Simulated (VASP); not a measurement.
A VASP calculation is set up with these files.

KPOINTS:
```
Automatic mesh
0
Gamma
3 3 2
0 0 0
```

### INCAR
```
SYSTEM = ZrSe2
PREC = Accurate
ENCUT = 400
EDIFF = 1E-6
NELM = 100
ALGO = Normal
LREAL = .FALSE.
LASPH = .TRUE.
ISMEAR = 0
SIGMA = 0.05
GGA = PE
LMAXMIX = 4
LWAVE = .FALSE.
LCHARG = .FALSE.
ISIF = 2
```

### POSCAR
```
ZrSe2
1
    3.6333261900    -6.2931053958     0.0000000000
    3.6333261900     6.2931053958     0.0000000000
    0.0000000000     0.0000000000    11.8348131600
Zr Se
1 2
Direct
  0.0000000000   0.0000000000   0.0000000000
  0.3333330000   0.6666670000   0.2550000000
  0.6666670000   0.3333330000   0.7450000000
```

POTCAR, in this order: Zr_sv Se (PBE.64 set). Program: vasp_std.

The run wrote:

### standard output
```
...
DAV:   9    -0.476180437247E+01   -0.44271E+00   -0.31449E-01   304   0.186E+00    0.677E+00
DAV:  10    -0.209558663961E+02   -0.16194E+02   -0.20671E+02   384   0.834E+00    0.292E+01
DAV:  11    -0.200231998127E+01    0.18954E+02   -0.13515E+02   280   0.221E+01    0.429E+00
DAV:  12    -0.693651707228E+01   -0.49342E+01   -0.44118E+01   312   0.412E+00    0.829E+00
DAV:  13    -0.527585453049E+01    0.16607E+01   -0.32801E+00   224   0.574E+00    0.793E+00
DAV:  14    -0.505010800222E+01    0.22575E+00   -0.63678E-01   304   0.157E+00    0.751E+00
DAV:  15    -0.374673698944E+01    0.13034E+01   -0.15804E+00   360   0.189E+00    0.374E+00
DAV:  16    -0.377333634444E+01   -0.26599E-01   -0.83986E-02   256   0.988E-01    0.384E+00
DAV:  17    -0.379297137785E+01   -0.19635E-01   -0.18176E-02   312   0.350E-01    0.400E+00
DAV:  18    -0.375539278359E+01    0.37579E-01   -0.17519E-02   336   0.229E-01    0.369E+00
DAV:  19    -0.374006354681E+01    0.15329E-01   -0.69774E-03   344   0.201E-01    0.357E+00
DAV:  20    -0.386265785054E+01   -0.12259E+00   -0.31389E+00   336   0.157E+00    0.968E+00
DAV:  21    -0.367067767828E+01    0.19198E+00   -0.33341E+00   312   0.142E+00    0.217E+00
DAV:  22    -0.371243359922E+01   -0.41756E-01   -0.13625E-01   256   0.122E+00    0.247E+00
DAV:  23    -0.371624111941E+01   -0.38075E-02   -0.41864E-02   352   0.454E-01    0.262E+00
DAV:  24    -0.378706042132E+01   -0.70819E-01   -0.14482E+00   352   0.123E+00    0.663E+00
DAV:  25    -0.411213608839E+01   -0.32508E+00   -0.11014E+00   360   0.127E+00    0.149E+01
DAV:  26    -0.366683176566E+01    0.44530E+00   -0.28060E+00   336   0.172E+00    0.279E+00
DAV:  27    -0.365185199063E+01    0.14980E-01   -0.35548E-01   368   0.993E-01    0.112E+00
DAV:  28    -0.371527784340E+01   -0.63426E-01   -0.31030E-01   288   0.112E+00    0.388E+00
DAV:  29    -0.370085044581E+01    0.14427E-01   -0.12104E+00   376   0.811E-01    0.239E+00
DAV:  30    -0.372308062408E+01   -0.22230E-01   -0.44484E-02   272   0.647E-01    0.278E+00
DAV:  31    -0.367148331946E+01    0.51597E-01   -0.10762E-01   312   0.378E-01    0.147E+00
DAV:  32    -0.366737511893E+01    0.41082E-02   -0.10473E-02   304   0.317E-01    0.120E+00
DAV:  33    -0.366475506879E+01    0.26201E-02   -0.12583E-02   352   0.200E-01    0.894E-01
DAV:  34    -0.366623810751E+01   -0.14830E-02   -0.25597E-03   240   0.140E-01    0.937E-01
DAV:  35    -0.369293199288E+01   -0.26694E-01   -0.88314E-02   376   0.278E-01    0.202E+00
DAV:  36    -0.367488435188E+01    0.18048E-01   -0.30777E-02   344   0.286E-01    0.134E+00
DAV:  37    -0.367650799176E+01   -0.16236E-02   -0.24361E-03   336   0.177E-01    0.133E+00
DAV:  38    -0.367114285105E+01    0.53651E-02   -0.15572E-02   360   0.139E-01    0.850E-01
DAV:  39    -0.367489039813E+01   -0.37475E-02   -0.41152E-03   288   0.168E-01    0.104E+00
DAV:  40    -0.368481605108E+01   -0.99257E-02   -0.13951E-02   312   0.100E-01    0.127E+00
DAV:  41    -0.368429792342E+01    0.51813E-03   -0.26780E-03   264   0.798E-02    0.123E+00
DAV:  42    -0.368576505608E+01   -0.14671E-02   -0.68098E-04   360   0.293E-02    0.131E+00
DAV:  43    -0.368427668202E+01    0.14884E-02   -0.25390E-04   272   0.599E-02    0.127E+00
DAV:  44    -0.368427535748E+01    0.13245E-05   -0.47049E-05   336   0.182E-02    0.126E+00
DAV:  45    -0.368400204454E+01    0.27331E-03   -0.17273E-04   344   0.383E-02    0.122E+00
DAV:  46    -0.368722443585E+01   -0.32224E-02   -0.83556E-04   288   0.700E-02    0.132E+00
DAV:  47    -0.368750617420E+01   -0.28174E-03   -0.13337E-04   352   0.410E-02    0.132E+00
DAV:  48    -0.368774330791E+01   -0.23713E-03   -0.44392E-04   280   0.809E-02    0.126E+00
DAV:  49    -0.368243774478E+01    0.53056E-02   -0.87473E-03   344   0.107E-01    0.845E-01
DAV:  50    -0.368325791394E+01   -0.82017E-03   -0.38183E-04   264   0.870E-02    0.874E-01
DAV:  51    -0.368419662986E+01   -0.93872E-03   -0.38210E-04   360   0.519E-02    0.917E-01
DAV:  52    -0.368373768495E+01    0.45894E-03   -0.90044E-04   272   0.875E-02    0.793E-01
DAV:  53    -0.368329589708E+01    0.44179E-03   -0.10459E-03   304   0.693E-02    0.657E-01
DAV:  54    -0.368335582521E+01   -0.59928E-04   -0.51030E-04   296   0.635E-02    0.582E-01
DAV:  55    -0.368311955136E+01    0.23627E-03   -0.38336E-04   328   0.343E-02    0.508E-01
DAV:  56    -0.368186552444E+01    0.12540E-02   -0.21309E-03   304   0.873E-02    0.330E-01
DAV:  57    -0.368212031437E+01   -0.25479E-03   -0.29256E-04   296   0.681E-02    0.312E-01
DAV:  58    -0.368239403983E+01   -0.27373E-03   -0.22657E-04   312   0.481E-02    0.269E-01
DAV:  59    -0.368268274534E+01   -0.28871E-03   -0.42759E-04   240   0.972E-02    0.202E-01
DAV:  60    -0.368277567082E+01   -0.92925E-04   -0.70768E-05   336   0.349E-02    0.213E-01
DAV:  61    -0.368254985711E+01    0.22581E-03   -0.26975E-04   320   0.431E-02    0.146E-01
DAV:  62    -0.368259817990E+01   -0.48323E-04   -0.25342E-04   288   0.560E-02    0.804E-02
DAV:  63    -0.368259966734E+01   -0.14874E-05   -0.45008E-05   352   0.216E-02    0.629E-02
DAV:  64    -0.368260244724E+01   -0.27799E-05   -0.26077E-05   296   0.144E-02    0.501E-02
DAV:  65    -0.368260463664E+01   -0.21894E-05   -0.36960E-05   256   0.234E-02    0.263E-02
DAV:  66    -0.368260506285E+01   -0.42621E-06   -0.18434E-05   280   0.934E-03    0.120E-02
DAV:  67    -0.368260516355E+01   -0.10070E-06   -0.54014E-06   232   0.768E-03
   1 F= -.36826052E+01 E0= -.36798815E+01  d E =-.544726E-02
```

### OUTCAR
```
------------------------ aborting loop because EDIFF is reached ----------------------------------------
  FORCE on cell =-STRESS in cart. coord.  units (eV):
  Direction    XX          YY          ZZ          XY          YZ          ZX
  --------------------------------------------------------------------------------------
  Total       -3.9049311     -3.9049309     -4.3947994      0.0000000      0.0000000      0.0000000
  in kB      -11.5601418    -11.5601412    -13.0103460      0.0000000      0.0000000      0.0000000
  external PRESSURE =     -12.0435430 kB  Pullay stress =       0.0000000 kB
  volume of cell :      541.20
      direct lattice vectors                 reciprocal lattice vectors
     3.633326190 -6.293105396  0.000000000     0.137614949 -0.079452030  0.000000000
     3.633326190  6.293105396  0.000000000     0.137614949  0.079452030  0.000000000
     0.000000000  0.000000000 11.834813160     0.000000000  0.000000000  0.084496475
  FREE ENERGIE OF THE ION-ELECTRON SYSTEM (eV)
  ---------------------------------------------------
  free  energy   TOTEN  =        -3.6826051636 eV

  energy  without entropy=       -3.6771579084  energy(sigma->0) =       -3.67988154
```
(Selected blocks of OUTCAR.)

Q: The run ends quietly. Is anything wrong with it?

A: The cause: the lattice was typed in bohr, and VASP reads ångström. The run ends without an error. Against the sound run, the energy per atom (σ→0) increases by 5.281 eV/atom; the pressure goes up by 0.67 GPa; the volume increases by 570 %. To mend it, correct POSCAR, correct KPOINTS.
### POSCAR
```
ZrSe2
1
    1.9227000000    -3.3302140000     0.0000000000
    1.9227000000     3.3302140000     0.0000000000
    0.0000000000     0.0000000000     6.2628000000
Zr Se
1 2
Direct
  0.0000000000   0.0000000000   0.0000000000
  0.3333330000   0.6666670000   0.2550000000
  0.6666670000   0.3333330000   0.7450000000
```
KPOINTS:
```
Automatic mesh
0
Gamma
5 5 3
0 0 0
```
The mended run (PBE GGA, plane waves, VASP's PBE PAW potentials (set 64)) converges, and its OSZICAR ends with
```
   1 F= -.19523275E+02 E0= -.19523275E+02  d E =-.147241E-09
```

The compound is ZrSe2 in the 1T layered structure. The cell was not relaxed at this level.
